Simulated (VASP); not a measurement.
# SbAs (WC type) (P-6m2) in VASP: a series of runs, part 2 of 2

VASP 6.6.1. The steps go on from the part before.

### Step 3. Electric field gradients, PBE

This run uses another cell than the first one, of 25.15 Å³/atom.

File INCAR:

```
PREC     = Accurate       # precision mode
ENCUT    = 400            # plane-wave cutoff, eV
EDIFF    = 1E-8           # SCF threshold, eV
ISMEAR   = -1             # smearing method
SIGMA    = 0.03           # smearing width, eV
LREAL    = F              # projectors in reciprocal space
LASPH    = T              # aspherical terms in the spheres
NELM     = 120            # most SCF steps
ALGO     = Normal         # electronic algorithm
ISIF     = 2              # what is computed and relaxed
LWAVE    = F              # write WAVECAR
LCHARG   = F              # write CHGCAR
GGA      = PE             # functional
LEFG     = T            
NBANDS   = 12             # bands
GGA_COMPAT= F
```

File KPOINTS:

```
Automatic mesh
0
Gamma
  13 13 12
```

File POSCAR:

```
SbAs
1.0
    3.9099499837      0.0000000000      0.0000000000
   -1.9549749919      3.3861160134      0.0000000000
    0.0000000000      0.0000000000      3.7993232467
Sb As
1 1
Direct
    0.0000000000      0.0000000000      0.0000000000
    0.3333333333      0.6666666667      0.5000000000
```

Potentials or basis: VASP PAW PBE potentials, release 64 (Sb, As).

Run with:

```sh
cat potpaw_PBE.64/Sb/POTCAR potpaw_PBE.64/As/POTCAR > POTCAR
mpirun -np 1 vasp_std > vasp.out
```

OUTCAR:

```text
PREC = Accurate
   ENCUT = 400
   EDIFF = 1E-8
   ISMEAR = -1
   LREAL = F
   LASPH = T
   NELM = 120
   ISIF = 2
   GGA = PE

 ion  position               nearest neighbor table
   1  0.000  0.000  0.000-   2 2.95   2 2.95   2 2.95   2 2.95   2 2.95   2 2.95
   2  0.333  0.667  0.500-   1 2.95   1 2.95   1 2.95   1 2.95   1 2.95   1 2.95

  LATTYP: Found a hexagonal cell.
 ALAT       =     3.9099499837
 C/A-ratio  =     0.9717063550

  Lattice vectors:

 A1 = (   3.9099499837,   0.0000000000,   0.0000000000)
 A2 = (  -1.9549749919,   3.3861160134,   0.0000000000)
 A3 = (   0.0000000000,   0.0000000000,   3.7993232467)

Analysis of symmetry for initial positions (statically):
=====================================================================
 Subroutine PRICEL returns:
 Original cell was already a primitive cell.

 Routine SETGRP: Setting up the symmetry group for a
 hexagonal supercell.

 Subroutine GETGRP returns: Found 12 space group operations
 (whereof 12 operations were pure point group operations)
 out of a pool of 24 trial point group operations.

The static configuration has the point symmetry D_3h.

Analysis of symmetry for dynamics (positions and initial velocities):
=====================================================================
 Subroutine PRICEL returns:
 Original cell was already a primitive cell.

 Routine SETGRP: Setting up the symmetry group for a
 hexagonal supercell.

 Subroutine GETGRP returns: Found 12 space group operations
 (whereof 12 operations were pure point group operations)
 out of a pool of 24 trial point group operations.

The dynamic configuration has the point symmetry D_3h.

 Subroutine INISYM returns: Found 12 space group operations
 (whereof 12 operations are pure point group operations),
 and found     1 'primitive' translations

----------------------------------------------------------------------------------------

                                     Primitive cell

  volume of cell :      50.3013

  direct lattice vectors                    reciprocal lattice vectors
     3.909949984  0.000000000  0.000000000     0.255757747  0.147661804  0.000000000
    -1.954974992  3.386116013  0.000000000     0.000000000  0.295323609  0.000000000
     0.000000000  0.000000000  3.799323247     0.000000000  0.000000000  0.263204770

  length of vectors
     3.909949984  3.909949984  3.799323247     0.295323609  0.295323609  0.263204770

  position of ions in fractional coordinates (direct lattice)
     0.000000000  0.000000000  0.000000000
     0.333333333  0.666666667  0.500000000

  ion indices of the primitive-cell ions
   primitive index   ion index
                 1           1
                 2           2

----------------------------------------------------------------------------------------

 KPOINTS: Automatic mesh

Automatic generation of k-mesh.
 Grid dimensions read from file:
 generate k-points for:   13   13   12

 Generating k-lattice:

[... 75 lines left out ...]
   EFERMI =   0.00;   METHOD = LEGACY
   ISMEAR =    -1;   SIGMA  =   0.03  broadening in eV -4-tet -1-fermi 0-gaus
   EFERMI_NEDOS =   21; number of points for ismear=-14 and -15
   IALGO  =     38    algorithm
   IMIX   =      4    mixing-type and parameters
     AMIX     =   0.40;   BMIX     =  1.00
     AMIX_MAG =   1.60;   BMIX_MAG =  1.00
  volume/ion in A,a.u.               =      25.15       169.72
  Fermi-wavevector in a.u.,A,eV,Ry     =   0.955466  1.805568 12.420957  0.912915
  Thomas-Fermi vector in A             =   2.084306
   LORBIT       =      0    0 simple, 1 ext, 2 COOP (PROOUT), +10 PAW based schemes
   GGA     = PE    functional components
   LHFCALC =     F    Hartree Fock is set to
   AEXX    =    0.0000 exact exchange contribution
   IVDW    =     0    specifies the selected vdW correction
   LEPSILON=     F    determine dielectric tensor
   LRPA    =     F    only Hartree local field effects (RPA)
 non-spin polarized calculation
  energy-cutoff  :      400.00
  volume of cell :       50.30
 maximum number of plane-waves:       936
 NGX is ok and might be reduce to    28
   NGX = 13   NGY = 13   NGZ = 13

 number of electron      10.0000000 magnetization

 number of electron       9.9999999 magnetization

 Free energy of the ion-electron system (eV)
  ---------------------------------------------------
  ext. energy  EPLUGINS =         0.00000000
  ---------------------------------------------------
  free energy    TOTEN  =        -8.44766280 eV

  energy without entropy =       -8.44499690  energy(sigma->0) =       -8.44632985

 E-fermi :   6.5436     XC(G=0):  -9.9142

 val. band max:        6.5025888437   @ k =   0.0769  -0.0000   0.2500
 cond. band min:       6.5440487445   @ k =   0.1538   0.0000   0.5000
 fundamental gap:      0.0414599009
 Fermi energy:         6.5436132075

 k-point     1 :       0.0000    0.0000    0.0000
  band No.  band energies     occupation
      1      -6.9771      2.00000
      2       0.9309      2.00000
      3       3.6500      2.00000
      4       5.2255      2.00000
      5       5.2255      2.00000
      6       8.7865      0.00000
      7       8.7865      0.00000
      8      10.0946      0.00000
      9      12.7081      0.00000
     10      13.0325      0.00000
     11      16.5726      0.00000
     12      16.5726      0.00000
[... 331 lines left out ...]
 k-point    24 :       0.1538    0.0000    0.0833
  band No.  band energies     occupation
      1      -6.6450      2.00000
      2       0.0381      2.00000
      3       3.5745      2.00000
      4       4.7574      2.00000
      5       5.4366      2.00000
      6       8.2905      0.00000
      7       9.5731      0.00000
      8      11.0768      0.00000
      9      11.4772      0.00000
     10      14.0427      0.00000
     11      15.4084      0.00000
     12      16.0318      0.00000

 [... further k-points ...]
[... 5 lines left out ...]
  --------------------------------------------------------------------------------------
  -------------------------------------------------------------------------------------
  Total       -0.0009578     -0.0009578     -0.0043269      0.0000000     -0.0000000      0.0000000
  in kB       -0.0305075     -0.0305075     -0.1378188      0.0000000     -0.0000000      0.0000000
  external PRESSURE =      -0.0662779 kB  Pullay stress =       0.0000000 kB

 VOLUME and BASIS-vectors are now :
 -----------------------------------------------------------------------------
  energy-cutoff  :      400.00
  volume of cell :       50.30
      direct lattice vectors                 reciprocal lattice vectors
     3.909949984  0.000000000  0.000000000     0.255757747  0.147661804  0.000000000
    -1.954974992  3.386116013  0.000000000     0.000000000  0.295323609  0.000000000
     0.000000000  0.000000000  3.799323247     0.000000000  0.000000000  0.263204770

 POSITION                                       TOTAL-FORCE (eV/Angst)
 -----------------------------------------------------------------------------------
      0.00000      0.00000      0.00000         0.000000     -0.000000      0.000000
     -0.00000      2.25741      1.89966        -0.000000      0.000000      0.000000
 -----------------------------------------------------------------------------------
    total drift:                               -0.000000      0.000000     -0.000000

  FREE ENERGIE OF THE ION-ELECTRON SYSTEM (eV)
  ---------------------------------------------------
  free  energy   TOTEN  =        -8.4476628044 eV

  energy  without entropy=       -8.4449968969  energy(sigma->0) =       -8.44632985

 Electric field gradients (V/A^2)
---------------------------------------------------------------------
 ion       V_xx      V_yy      V_zz      V_xy      V_xz      V_yz
---------------------------------------------------------------------
   1     -19.328   -19.328    38.656     0.000    -0.000    -0.000
   2     -19.417   -19.416    38.833     0.000     0.000     0.000
---------------------------------------------------------------------

 Electric field gradients after diagonalization (V/A^2)
 (convention: |V_zz| > |V_xx| > |V_yy|)
----------------------------------------------------------------------
 ion       V_xx      V_yy      V_zz     asymmetry (V_yy - V_xx)/ V_zz
----------------------------------------------------------------------
   1     -19.328   -19.328    38.656       0.000
   2     -19.417   -19.416    38.833       0.000
----------------------------------------------------------------------

           NMR quadrupolar parameters

 Cq : quadrupolar parameter    Cq=e*Q*V_zz/h
 eta: asymmetry parameters     (V_yy - V_xx)/ V_zz
 Q  : nuclear electric quadrupole moment in mb (millibarn)
----------------------------------------------------------------------
 ion       Cq(MHz)       eta       Q (mb)
----------------------------------------------------------------------
   1       0.093       0.000       1.000
   2       0.094       0.000       1.000
----------------------------------------------------------------------
```

It took 50 s on 1 thread of Intel Xeon (Emerald Rapids), shared host; peak memory 0.2 GiB.

What came out:

- Free energy: -8.4477 eV
- Pressure: 0.0 GPa
- Band gap on the k mesh: zero (bands 5 and 6 overlap by 3.10 eV)
- Largest electric field gradient by atom: Sb +38.7; As +38.8 V/Å²

Electric field gradients, principal values (V/Å²):
```csv
atom,least,middle,greatest (by size)
1 Sb,-19.328,-19.328,38.656
2 As,-19.416,-19.417,38.833
```

Caveat: without QUAD_EFG the Cq values of the log hold for a quadrupole moment of 1 mb, not for the nuclei; spin-orbit coupling is left out, which moves the levels of the heavy elements.

The gap in the log of VASP goes by the Fermi energy; the results here count the filled bands.